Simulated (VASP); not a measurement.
Consider the following.

```
CELL_PARAMETERS angstrom
      0.00000     2.53089     2.53089
      2.53089     0.00000     2.53089
      2.53089     2.53089     0.00000
ATOMIC_POSITIONS crystal
  Li 0.00000 0.00000 0.00000
  Cl 0.50000 0.50000 0.50000
```

All values below come from PBEsol GGA, VASP's PBE PAW potentials (set 64) (plane waves; VASP). Numerical set-up: 600 eV cut-off, 8×8×8 Γ-centred mesh, Gaussian smearing of 0.050 eV, potentials Li_sv Cl.

Each row applies one change to this cell, which was relaxed at other settings and keeps the small stress of the first row; at a fixed cut-off the stress holds a Pulay part, so it need not integrate to ΔE exactly. Stress is in GPa, positive when the cell is compressed; gaps are those on the k-mesh, and 0.00 means metallic.

```csv
change,ΔE (meV/atom),σxx,σyy,σzz,"largest shear component, with its sign (GPa)",gap (eV)
none,0.0,-0.01,-0.01,-0.01,0.00,6.37
uniaxial strain of -0.5 % along z,0.1,0.09,0.09,0.32,0.00,6.39
uniaxial strain of -3.0 % along z,3.6,0.66,0.66,2.31,0.00,6.52
shear strain γ_xy = -1.0 %,0.1,-0.01,-0.01,-0.02,0.25,6.34
biaxial strain of -1.5 % in the xz plane,…,…,…,…,…,…
biaxial strain of +1.0 % in the yz plane,0.7,-0.42,-0.81,-0.81,0.00,6.24
uniaxial strain of -3.0 % along x,3.6,2.31,0.66,0.66,0.00,6.52
shear strain γ_yz = +4.0 %,…,…,…,…,…,…
```

### Question
Some entries are withheld; supply them.

### Answer

- biaxial strain of -1.5 % in the xz plane, ΔE (meV/atom): 2.3
- biaxial strain of -1.5 % in the xz plane, σxx: 1.40
- biaxial strain of -1.5 % in the xz plane, σyy: 0.63
- biaxial strain of -1.5 % in the xz plane, σzz: 1.40
- biaxial strain of -1.5 % in the xz plane, largest shear component, with its sign (GPa): 0.00
- biaxial strain of -1.5 % in the xz plane, gap (eV): 6.52
- shear strain γ_yz = +4.0 %, ΔE (meV/atom): 2.1
- shear strain γ_yz = +4.0 %, σxx: -0.04
- shear strain γ_yz = +4.0 %, σyy: 0.04
- shear strain γ_yz = +4.0 %, σzz: 0.04
- shear strain γ_yz = +4.0 %, largest shear component, with its sign (GPa): -1.02
- shear strain γ_yz = +4.0 %, gap (eV): 6.23

Failed runs are left out, and for metals the shear rows, which the mesh's noise covers.

The compound is LiCl in the rock salt structure.
